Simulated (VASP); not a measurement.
Consider the following.

```
Mg
1.0
    1.60520    -2.78029     0.00000
    1.60520     2.78029     0.00000
    0.00000     0.00000     5.11355
Mg
2
Direct
  0.33333   0.66667   0.25000
  0.66667   0.33333   0.75000
```

All values below come from PBE GGA, VASP's PBE PAW potentials (set 64) (plane waves; VASP). Settings: 480 eV cut-off, 18×18×10 Γ-centred mesh, first-order Methfessel-Paxton smearing of 0.10 eV, potentials Mg.

Each row applies one change to this cell, which was relaxed at other settings and keeps the small stress of the first row; at a fixed cut-off the stress holds a Pulay part, so it need not integrate to ΔE exactly. Stress is in GPa, positive when the cell is compressed.

```json
[
 {"change": "none", "ΔE (meV/atom)": "0.0", "σxx": "-0.14", "σyy": "-0.14", "σzz": "0.46", "largest shear component, with its sign (GPa)": "0.00", "largest force (eV/Å)": "0.000"},
 {"change": "biaxial strain of +0.5 % in the xy plane", "ΔE (meV/atom)": "0.5", "σxx": "-0.54", "σyy": "-0.54", "σzz": "0.21", "largest shear component, with its sign (GPa)": "0.00", "largest force (eV/Å)": "0.000"},
 {"change": "biaxial strain of -0.5 % in the xy plane", "ΔE (meV/atom)": "0.1", "σxx": "0.29", "σyy": "0.29", "σzz": "0.73", "largest shear component, with its sign (GPa)": "0.00", "largest force (eV/Å)": "0.000"},
 {"change": "biaxial strain of +1.0 % in the xy plane", "ΔE (meV/atom)": "1.6", "σxx": "-0.92", "σyy": "-0.92", "σzz": "-0.02", "largest shear component, with its sign (GPa)": "0.00", "largest force (eV/Å)": "0.000"},
 {"change": "biaxial strain of -1.0 % in the xy plane", "ΔE (meV/atom)": "0.8", "σxx": "0.74", "σyy": "0.74", "σzz": "1.00", "largest shear component, with its sign (GPa)": "0.00", "largest force (eV/Å)": "0.000"},
 {"change": "biaxial strain of +1.5 % in the xy plane", "ΔE (meV/atom)": "3.2", "σxx": "-1.28", "σyy": "-1.28", "σzz": "-0.23", "largest shear component, with its sign (GPa)": "0.00", "largest force (eV/Å)": "0.000"},
 {"change": "biaxial strain of -1.5 % in the xy plane", "ΔE (meV/atom)": "2.2", "σxx": "1.23", "σyy": "1.23", "σzz": "1.26", "largest shear component, with its sign (GPa)": "0.00", "largest force (eV/Å)": "0.000"},
 {"change": "biaxial strain of +2.0 % in the xy plane", "ΔE (meV/atom)": "5.3", "σxx": "-1.63", "σyy": "-1.63", "σzz": "-0.43", "largest shear component, with its sign (GPa)": "0.00", "largest force (eV/Å)": "0.000"},
 {"change": "biaxial strain of -2.0 % in the xy plane", "ΔE (meV/atom)": "4.2", "σxx": "1.77", "σyy": "1.77", "σzz": "1.47", "largest shear component, with its sign (GPa)": "0.00", "largest force (eV/Å)": "0.000"},
 {"change": "biaxial strain of +2.5 % in the xy plane", "ΔE (meV/atom)": "7.9", "σxx": "-1.97", "σyy": "-1.97", "σzz": "-0.58", "largest shear component, with its sign (GPa)": "0.00", "largest force (eV/Å)": "0.000"},
 {"change": "biaxial strain of -2.5 % in the xy plane", "ΔE (meV/atom)": "7.1", "σxx": "2.34", "σyy": "2.34", "σzz": "1.70", "largest shear component, with its sign (GPa)": "0.00", "largest force (eV/Å)": "0.000"},
 {"change": "biaxial strain of +3.0 % in the xy plane", "ΔE (meV/atom)": "11.0", "σxx": "-2.31", "σyy": "-2.31", "σzz": "-0.70", "largest shear component, with its sign (GPa)": "0.00", "largest force (eV/Å)": "0.000"},
 {"change": "biaxial strain of -3.0 % in the xy plane", "ΔE (meV/atom)": "10.8", "σxx": "2.91", "σyy": "2.91", "σzz": "1.99", "largest shear component, with its sign (GPa)": "0.00", "largest force (eV/Å)": "0.000"}
]
```

Failed runs are left out, and for metals the shear rows, which the mesh's noise covers.

The compound is Mg in the hcp structure.
